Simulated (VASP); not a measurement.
Method: PBE GGA, VASP's PBE PAW potentials (set 64) (plane waves; VASP 6.6.1).

A VASP calculation is set up with these files.

File KPOINTS:
```
K-points
0
gamma
7 7 7
```

INCAR:
```
SYSTEM=VSe2
PREC=Accurate; ENCUT=400; LREAL=F
LASPH=T
EDIFF=1E-6; NELM=100; ALGO=Normal
LMAXMIX=4
ISMEAR=0; SIGMA=0.05
GGA=PE
ISPIN=2; MAGMOM=3*0
ISIF=2
LWAVE=F; LCHARG=F; LORBIT=10
```

File POSCAR:
```
VSe2
1
    1.5802940000     0.9123830000     6.1186630000
   -1.5802940000     0.9123830000     6.1186630000
    0.0000000000    -1.8247660000     6.1186630000
V Se
1 2
Direct
  0.0000000000   0.0000000000   0.0000000000
  0.7523000000   0.7523000000   0.7523000000
  0.5810000000   0.5810000000   0.5810000000
```

POTCAR, in this order: V_sv Se (PBE.64 set). Program: vasp_std.

Output

OSZICAR:
```
       N       E                     dE             d eps       ncg     rms          rms(c)
DAV:   1     0.171370963398E+03    0.17137E+03   -0.10947E+04  2920   0.123E+03
DAV:   2    -0.992227484134E+01   -0.18129E+03   -0.17982E+03  3240   0.353E+02
DAV:   3    -0.198595927437E+02   -0.99373E+01   -0.96850E+01  3448   0.759E+01
DAV:   4    -0.199766821317E+02   -0.11709E+00   -0.11701E+00  3464   0.875E+00
DAV:   5    -0.199774674436E+02   -0.78531E-03   -0.78526E-03  3600   0.765E-01    0.231E+01
DAV:   6    -0.218359010171E+02   -0.18584E+01   -0.72929E+01  3528   0.580E+01    0.193E+01
DAV:   7    -0.184065165530E+02    0.34294E+01   -0.71398E+01  3736   0.590E+01    0.105E+01
DAV:   8    -0.178057658396E+02    0.60075E+00   -0.33146E+00  3488   0.138E+01    0.263E+00
DAV:   9    -0.177577060057E+02    0.48060E-01   -0.39424E-01  3512   0.422E+00    0.557E-01
DAV:  10    -0.177566833598E+02    0.10226E-02   -0.10175E-02  2880   0.881E-01    0.206E-01
DAV:  11    -0.177566184246E+02    0.64935E-04   -0.10357E-03  3680   0.261E-01    0.680E-02
DAV:  12    -0.177566741599E+02   -0.55735E-04   -0.15611E-04  3240   0.100E-01    0.569E-02
DAV:  13    -0.177566859840E+02   -0.11824E-04   -0.72803E-06  3208   0.236E-02    0.659E-02
DAV:  14    -0.177566408652E+02    0.45119E-04   -0.10768E-04  3192   0.659E-02    0.203E-02
DAV:  15    -0.177566488622E+02   -0.79970E-05   -0.53974E-06  2976   0.230E-02    0.111E-02
DAV:  16    -0.177566510869E+02   -0.22246E-05   -0.24419E-06  2544   0.126E-02    0.688E-03
DAV:  17    -0.177566511274E+02   -0.40527E-07   -0.40588E-06  2520   0.144E-02
   1 F= -.17756651E+02 E0= -.17752922E+02  d E =-.745751E-02  mag=     0.0000
```

**OUTCAR**
```
------------------------ aborting loop because EDIFF is reached ----------------------------------------
  FORCE on cell =-STRESS in cart. coord.  units (eV):
  Direction    XX          YY          ZZ          XY          YZ          ZX
  --------------------------------------------------------------------------------------
  Total        4.8274242      4.8274224      3.8591913      0.0000000     -0.0000000      0.0000000
  in kB      146.1178199    146.1177666    116.8110772      0.0000000     -0.0000000      0.0000000
  external PRESSURE =     136.3488879 kB  Pullay stress =       0.0000000 kB
  volume of cell :       52.93
      direct lattice vectors                 reciprocal lattice vectors
     1.580294000  0.912383000  6.118663000     0.316396822  0.182671824  0.054478132
    -1.580294000  0.912383000  6.118663000    -0.316396822  0.182671824  0.054478132
     0.000000000 -1.824766000  6.118663000     0.000000000 -0.365343648  0.054478132
 POSITION                                       TOTAL-FORCE (eV/Angst)
 -----------------------------------------------------------------------------------
      0.00000      0.00000      0.00000         0.000000      0.000000      0.034153
      0.00000      0.00000     13.80921         0.000000     -0.000000      0.896246
      0.00000      0.00000     10.66483         0.000000     -0.000000     -0.930400
 -----------------------------------------------------------------------------------
    total drift:                                0.000000      0.000010     -0.000006
  FREE ENERGIE OF THE ION-ELECTRON SYSTEM (eV)
  ---------------------------------------------------
  free  energy   TOTEN  =       -17.7566511274 eV

  energy  without entropy=      -17.7491936153  energy(sigma->0) =      -17.75292237

 total charge

# of ion       s       p       d       tot
------------------------------------------
    1        2.252   6.255   3.197  11.704
    2        1.485   2.360   0.070   3.915
    3        1.484   2.361   0.070   3.915
--------------------------------------------------
tot          5.221  10.976   3.337  19.535

 magnetization (x)

# of ion       s       p       d       tot
------------------------------------------
    1       -0.000  -0.000  -0.000  -0.000
    2       -0.000  -0.000  -0.000  -0.000
    3       -0.000  -0.000  -0.000  -0.000
--------------------------------------------------
tot         -0.000  -0.000  -0.000  -0.000
```
(Selected blocks of OUTCAR.)

**OUTCAR**
```
 val. band max:        6.4223037318   @ k =   0.4286   0.2857  -0.0000

 cond. band min:       6.4275216428   @ k =   0.0000   0.0000   0.0000


 Fermi energy:         6.4227069797

 spin component 1

 k-point     1 :       0.0000    0.0000    0.0000
  band No.  band energies     occupation
      1     -57.5780      1.00000
      2     -31.4458      1.00000
      3     -31.4228      1.00000
      4     -31.4228      1.00000
      5      -8.6410      1.00000
      6      -7.0140      1.00000
      7      -0.0502      1.00000
      8       5.0242      1.00000
      9       5.0242      1.00000
     10       5.9351      1.00000
     11       5.9351      1.00000
     12       6.3233      0.99753
     13       6.4275      0.44584
     14       9.5949      0.00000
     15       9.5949      0.00000
     16      10.0199      0.00000

 k-point     2 :       0.1429   -0.0000   -0.0000
  band No.  band energies     occupation
      1     -57.5746      1.00000
      2     -31.4534      1.00000
      3     -31.4390      1.00000
      4     -31.4297      1.00000
      5      -8.3175      1.00000
      6      -6.8065      1.00000
      7       0.3130      1.00000
      8       4.2109      1.00000
      9       4.9602      1.00000
     10       5.2132      1.00000
     11       5.5146      1.00000
     12       6.2581      1.00000
     13       6.5452      0.00027
     14       8.8571      0.00000
     15       9.1768      0.00000
     16       9.5275      0.00000

 k-point     3 :       0.2857    0.0000   -0.0000
  band No.  band energies     occupation
      1     -57.5673      1.00000
      2     -31.5227      1.00000
      3     -31.4456      1.00000
      4     -31.4238      1.00000
      5      -7.4506      1.00000
      6      -6.2594      1.00000
      7       1.1329      1.00000
      8       2.3685      1.00000
      9       3.1976      1.00000
     10       4.7671      1.00000
     11       5.6548      1.00000
...
```

The structure was generated: VSe2 was put into the 3R-MoS2 type (R3m), which need not be its known phase. The cell was not relaxed at this level. All moments started at zero, which keeps the run in the non-magnetic state; a ferromagnetic state may lie lower and was not tried here. The partly filled band 13 makes this state a metal, so the printed band edges do not mark a gap. The k-mesh is coarse (spacing up to 0.33 per Å, 2π included), so the numbers may not be converged in it. The run is one of a series of settings (MAGMOM = 0 0 0 against the base run), some of them coarse on purpose.
